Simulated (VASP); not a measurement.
Computed with PBE GGA, VASP's PBE PAW potentials (set 64) (plane waves; VASP).

VASP input:

### KPOINTS
```
Automatic mesh
0
Gamma
7 7 4
0 0 0
```

POSCAR:
```
Ho
1
    1.7900000000    -3.1003710000     0.0000000000
    1.7900000000     3.1003710000     0.0000000000
    0.0000000000     0.0000000000     5.6200000000
Ho
2
Direct
  0.3333750000   0.6694010000   0.2527080000
  0.6666250000   0.3305990000   0.7472920000
```

### INCAR
```
SYSTEM = Ho
PREC = Accurate; ENCUT = 300; LREAL = F
LASPH = T
EDIFF = 1E-6; NELM = 100; ALGO = Normal
LMAXMIX = 6
ISMEAR = 0; SIGMA = 0.2
GGA = PE
ISPIN = 2; MAGMOM = 2*4.0
ISIF = 2
LWAVE = F; LCHARG = F; LORBIT = 11
```

POTCAR, in this order: Ho (PBE.64 set). Program: vasp_std.

The run wrote:

### OSZICAR
```
       N       E                     dE             d eps       ncg     rms          rms(c)
DAV:   1     0.244188843275E+03    0.24419E+03   -0.11918E+04 14598   0.279E+03
DAV:   2     0.288733582270E+02   -0.21532E+03   -0.20382E+03 13535   0.308E+02
DAV:   3    -0.466921610276E+01   -0.33543E+02   -0.32036E+02 15056   0.108E+02
DAV:   4    -0.110983458452E+02   -0.64291E+01   -0.62856E+01 22397   0.386E+01
DAV:   5    -0.114051569703E+02   -0.30681E+00   -0.30495E+00 18113   0.109E+01    0.487E+01
DAV:   6    -0.270271547253E+02   -0.15622E+02   -0.60604E+01 13287   0.113E+02    0.942E+01
DAV:   7    -0.123180128382E+02    0.14709E+02   -0.62046E+01 12704   0.455E+01    0.369E+01
DAV:   8    -0.127565470826E+02   -0.43853E+00   -0.57414E+00 14019   0.283E+01    0.221E+01
DAV:   9    -0.132976684501E+02   -0.54112E+00   -0.76831E+00 14257   0.274E+01    0.268E+01
DAV:  10    -0.128397329692E+02    0.45794E+00   -0.13086E+00 16079   0.161E+01    0.141E+01
DAV:  11    -0.129168035700E+02   -0.77071E-01   -0.21822E-01 20523   0.481E+00    0.148E+01
DAV:  12    -0.129106522540E+02    0.61513E-02   -0.35794E-02 18406   0.129E+00    0.132E+01
DAV:  13    -0.129320069598E+02   -0.21355E-01   -0.13012E-02 19108   0.185E+00    0.810E+00
DAV:  14    -0.129623149852E+02   -0.30308E-01   -0.30681E-02 19185   0.334E+00    0.274E+00
DAV:  15    -0.129637268683E+02   -0.14119E-02   -0.10575E-02 20244   0.168E+00    0.207E+00
DAV:  16    -0.129661305416E+02   -0.24037E-02   -0.27983E-02 18449   0.296E+00    0.661E-01
DAV:  17    -0.129714342091E+02   -0.53037E-02   -0.13748E-02 21475   0.227E+00    0.470E-01
DAV:  18    -0.129740088277E+02   -0.25746E-02   -0.46744E-03 22672   0.137E+00    0.429E-01
DAV:  19    -0.129711140792E+02    0.28947E-02   -0.11813E-03 19617   0.426E-01    0.440E-01
DAV:  20    -0.129709233759E+02    0.19070E-03   -0.34898E-04 18995   0.750E-02    0.456E-01
DAV:  21    -0.129721398499E+02   -0.12165E-02   -0.24650E-04 17377   0.362E-01    0.474E-01
DAV:  22    -0.129742466924E+02   -0.21068E-02   -0.96699E-04 18471   0.779E-01    0.490E-01
DAV:  23    -0.129773734106E+02   -0.31267E-02   -0.35751E-03 17239   0.172E+00    0.614E-01
DAV:  24    -0.129784572828E+02   -0.10839E-02   -0.21161E-03 16964   0.141E+00    0.680E-01
DAV:  25    -0.129788752447E+02   -0.41796E-03   -0.51993E-03 15883   0.244E+00    0.843E-01
DAV:  26    -0.129818189994E+02   -0.29438E-02   -0.12265E-02 18077   0.280E+00    0.958E-01
DAV:  27    -0.129865836211E+02   -0.47646E-02   -0.11870E-02 20596   0.210E+00    0.992E-01
DAV:  28    -0.129885065684E+02   -0.19229E-02   -0.27884E-03 21908   0.103E+00    0.953E-01
DAV:  29    -0.129881556464E+02    0.35092E-03   -0.59838E-04 21664   0.263E-01    0.967E-01
DAV:  30    -0.129875540352E+02    0.60161E-03   -0.19233E-04 19390   0.973E-02    0.963E-01
DAV:  31    -0.129877151873E+02   -0.16115E-03   -0.44330E-05 16390   0.126E-01    0.970E-01
DAV:  32    -0.129876154116E+02    0.99776E-04   -0.67295E-06 13817   0.344E-02    0.970E-01
DAV:  33    -0.129876341024E+02   -0.18691E-04   -0.54618E-06  8075   0.421E-02    0.966E-01
DAV:  34    -0.129880514198E+02   -0.41732E-03   -0.16741E-04 16914   0.233E-01    0.950E-01
DAV:  35    -0.129881268699E+02   -0.75450E-04   -0.38385E-05  8421   0.108E-01    0.944E-01
DAV:  36    -0.129863492913E+02    0.17776E-02   -0.13495E-03 18234   0.684E-01    0.972E-01
DAV:  37    -0.129847777015E+02    0.15716E-02   -0.37006E-03 17738   0.101E+00    0.998E-01
DAV:  38    -0.129851814476E+02   -0.40375E-03   -0.61033E-03 16407   0.156E+00    0.995E-01
DAV:  39    -0.129844959583E+02    0.68549E-03   -0.85805E-03 18257   0.253E+00    0.882E-01
DAV:  40    -0.129830558135E+02    0.14401E-02   -0.50354E-03 19450   0.203E+00    0.634E-01
DAV:  41    -0.129867418940E+02   -0.36861E-02   -0.14215E-03 20105   0.832E-01    0.544E-01
DAV:  42    -0.129874748597E+02   -0.73297E-03   -0.82416E-04 20349   0.735E-01    0.491E-01
DAV:  43    -0.129878412551E+02   -0.36640E-03   -0.47622E-04 21879   0.492E-01    0.425E-01
DAV:  44    -0.129880452447E+02   -0.20399E-03   -0.41717E-04 19538   0.613E-01    0.348E-01
DAV:  45    -0.129882377836E+02   -0.19254E-03   -0.46800E-04 19715   0.589E-01    0.272E-01
DAV:  46    -0.129883005492E+02   -0.62766E-04   -0.14558E-04 22753   0.127E-01    0.273E-01
DAV:  47    -0.129879948063E+02    0.30574E-03   -0.92105E-05 18051   0.238E-01    0.290E-01
DAV:  48    -0.129880241855E+02   -0.29379E-04   -0.25574E-05 17511   0.133E-01    0.297E-01
DAV:  49    -0.129880273326E+02   -0.31470E-05   -0.37816E-05 13425   0.148E-01    0.299E-01
DAV:  50    -0.129874462236E+02    0.58111E-03   -0.51866E-04 18735   0.651E-01    0.333E-01
DAV:  51    -0.129872081803E+02    0.23804E-03   -0.30342E-04 18386   0.586E-01    0.352E-01
DAV:  52    -0.129874374272E+02   -0.22925E-03   -0.14947E-04 21010   0.431E-01    0.353E-01
DAV:  53    -0.129871427951E+02    0.29463E-03   -0.20539E-04 17868   0.556E-01    0.344E-01
DAV:  54    -0.129873429436E+02   -0.20015E-03   -0.96000E-05 21537   0.353E-01    0.321E-01
DAV:  55    -0.129874660078E+02   -0.12306E-03   -0.79946E-05 20570   0.283E-01    0.306E-01
DAV:  56    -0.129873717368E+02    0.94271E-04   -0.96447E-05 20163   0.306E-01    0.286E-01
DAV:  57    -0.129873532407E+02    0.18496E-04   -0.91565E-05 18562   0.290E-01    0.268E-01
DAV:  58    -0.129874096372E+02   -0.56396E-04   -0.11467E-04 20831   0.275E-01    0.264E-01
DAV:  59    -0.129874380591E+02   -0.28422E-04   -0.16055E-04 19147   0.306E-01    0.263E-01
DAV:  60    -0.129874930464E+02   -0.54987E-04   -0.35119E-05 18376   0.132E-01    0.263E-01
DAV:  61    -0.129866223737E+02    0.87067E-03   -0.19737E-03 17089   0.143E+00    0.393E-01
DAV:  62    -0.129872190265E+02   -0.59665E-03   -0.15277E-04 17884   0.476E-01    0.334E-01
DAV:  63    -0.129872677557E+02   -0.48729E-04   -0.82878E-05 20766   0.294E-01    0.320E-01
DAV:  64    -0.129873373802E+02   -0.69625E-04   -0.16677E-04 18684   0.424E-01    0.297E-01
DAV:  65    -0.129874482642E+02   -0.11088E-03   -0.13655E-04 19341   0.313E-01    0.293E-01
DAV:  66    -0.129874960423E+02   -0.47778E-04   -0.87254E-05 17438   0.175E-01    0.291E-01
DAV:  67    -0.129875014354E+02   -0.53932E-05   -0.16841E-05 17919   0.464E-02    0.292E-01
DAV:  68    -0.129875023830E+02   -0.94755E-06   -0.34616E-06 10071   0.307E-02
   1 F= -.12987502E+02 E0= -.12908842E+02  d E =-.157320E+00  mag=     7.4239
```

File OUTCAR:
```
------------------------ aborting loop because EDIFF is reached ----------------------------------------
  FORCE on cell =-STRESS in cart. coord.  units (eV):
  Direction    XX          YY          ZZ          XY          YZ          ZX
  --------------------------------------------------------------------------------------
  Total        0.5461677      0.4128551      1.0678797      0.0248344      0.0122851     -0.0932629
  in kB       14.0282539     10.6041333     27.4283652      0.6378683      0.3155421     -2.3954470
  external PRESSURE =      17.3535842 kB  Pullay stress =       0.0000000 kB
  volume of cell :       62.38
      direct lattice vectors                 reciprocal lattice vectors
     1.790000000 -3.100371000  0.000000000     0.279329609 -0.161271022  0.000000000
     1.790000000  3.100371000  0.000000000     0.279329609  0.161271022  0.000000000
     0.000000000  0.000000000  5.620000000     0.000000000  0.000000000  0.177935943
 POSITION                                       TOTAL-FORCE (eV/Angst)
 -----------------------------------------------------------------------------------
      1.79497      1.04181      1.42022        -0.013892     -0.021540     -0.130111
      1.78503     -1.04181      4.19978         0.013892      0.021540      0.130111
 -----------------------------------------------------------------------------------
    total drift:                               -0.000000     -0.000000     -0.000000
  FREE ENERGIE OF THE ION-ELECTRON SYSTEM (eV)
  ---------------------------------------------------
  free  energy   TOTEN  =       -12.9875023830 eV

  energy  without entropy=      -12.8301821665  energy(sigma->0) =      -12.90884227

 total charge

# of ion       s       p       d       f       tot
--------------------------------------------------
    1        2.123   5.694   0.422  10.312  18.550
    2        2.123   5.694   0.422  10.312  18.550
--------------------------------------------------
tot          4.245  11.388   0.844  20.624  37.101

 magnetization (x)

# of ion       s       p       d       f       tot
--------------------------------------------------
    1        0.005  -0.014   0.070   3.474   3.534
    2        0.005  -0.014   0.070   3.474   3.534
--------------------------------------------------
tot          0.010  -0.028   0.139   6.948   7.069
```
(Selected blocks of OUTCAR.)

At this cut-off the stress carries a Pulay error, which pulls relaxed volumes low.

The structure is a typed Ho crystal. The cell was not relaxed at this level, atoms are displaced from their ideal sites.
